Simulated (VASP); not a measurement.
Crystal: NbSiO4.

```
CELL_PARAMETERS angstrom
3.01603 -4.23147 -0.04560
2.82105 4.09613 0.10483
0.06186 0.10904 6.02860
ATOMIC_POSITIONS crystal
Nb 0.00640 0.99292 0.00950
Nb 0.98445 0.02870 0.50273
Si 0.64468 0.34934 0.22673
Si 0.29145 0.66258 0.79919
O 0.75613 0.25057 0.47433
O 0.79056 0.25332 0.05612
O 0.27824 0.25101 0.22013
O 0.79051 0.73101 0.24075
O 0.24478 0.73303 0.51799
O 0.21720 0.77336 0.95543
O 0.23790 0.31476 0.73554
O 0.69424 0.77010 0.73685
```

The cell was built by a generator and needn't be a form met in nature.

| Quantity | Value |
| --- | --- |
| Program | VASP 6.6.1 |
| Task | relaxation of cell and atoms |
| Functional | PBE |
| Potentials or basis | VASP PAW PBE potentials, release 64 (Nb_sv, Si, O) |
| Cutoff | 520 eV |
| k mesh | 5 × 5 × 4 |
| Occupations | gaussian, width 0.15 eV |
| Spin | no spin polarisation |

At the start: pressure 13.2 GPa; volume 12.20 Å³/atom.

**Question.** Where does the relaxation end?

**Answer.** Over 89 steps the energy falls by 793.2 meV/atom and the volume is 11.91 Å³/atom (-2.3 %); space group Amm2 (No. 38, to 0.05 Å).

Step by step:
```tsv
step	energy change (eV)	largest force (eV/Å)	pressure (GPa)	volume (Å³)
1	0.0000	42.6088	13.21	146.38
4	2.5701	16.1808	7.81	161.68
7	4.7976	7.8146	-14.09	181.17
10	-1.5544	5.3159	-7.91	162.88
13	-4.4191	3.5466	-2.77	153.34
16	-4.0229	11.8331	2.40	147.85
19	-5.2532	1.7271	0.20	148.79
22	-5.8807	1.0776	-1.57	148.33
25	-6.0226	1.1292	1.09	146.08
28	-6.2265	0.7476	-0.07	146.17
31	-6.3876	1.0605	0.17	146.57
34	-6.5588	0.7772	-0.46	146.20
37	-6.6713	0.8218	1.54	145.43
40	-6.7975	0.7101	-0.91	146.91
43	-6.8376	1.6513	4.59	144.91
46	-7.1144	1.6742	2.51	145.81
49	-7.1385	1.4920	2.43	146.09
52	-7.3962	1.2141	-0.86	148.16
55	-7.5877	1.4767	1.50	146.98
58	-7.9647	1.8308	-1.58	147.89
61	-8.1988	1.7828	-1.77	147.33
64	-8.7446	2.4904	2.53	144.27
67	-9.2158	0.7164	-0.22	144.99
70	-9.4136	0.6863	-0.10	144.56
73	-9.4740	0.3598	0.00	143.91
76	-9.4960	0.3201	-0.26	143.67
79	-9.5129	0.1196	0.01	143.23
82	-9.5165	0.0986	0.01	143.14
85	-9.5176	0.0381	0.00	143.04
88	-9.5179	0.0425	-0.02	142.98
89	-9.5181	0.0255	-0.03	142.94
```

Final structure:
```cif
data_structure
_symmetry_space_group_name_H-M 'P 1'
_symmetry_Int_Tables_number 1
_cell_length_a 5.0242
_cell_length_b 5.0269
_cell_length_c 6.0449
_cell_angle_alpha 89.999
_cell_angle_beta 90.018
_cell_angle_gamma 110.568
_cell_volume 142.94
loop_
_atom_site_label
_atom_site_type_symbol
_atom_site_fract_x
_atom_site_fract_y
_atom_site_fract_z
_atom_site_occupancy
Nb1 Nb 0.99378 0.01061 0.98003 1
Nb2 Nb 0.99323 0.01016 0.51587 1
Si1 Si 0.63978 0.36442 0.24787 1
Si2 Si 0.34335 0.66007 0.74795 1
O1 O 0.76118 0.24180 0.46250 1
O2 O 0.76250 0.24310 0.03328 1
O3 O 0.28445 0.23109 0.24764 1
O4 O 0.77249 0.71972 0.24817 1
O5 O 0.22919 0.77440 0.53065 1
O6 O 0.22948 0.77465 0.96528 1
O7 O 0.23222 0.30890 0.74779 1
O8 O 0.69489 0.77179 0.74824 1
```

The PBE cell relaxation behind this (12 atoms in its input) took 71 min on 4 MPI ranks of Intel Xeon Platinum 8488C (Sapphire Rapids). The command was `mpirun -np 4 vasp_std > vasp.out`. The host was shared, so the time is rough.
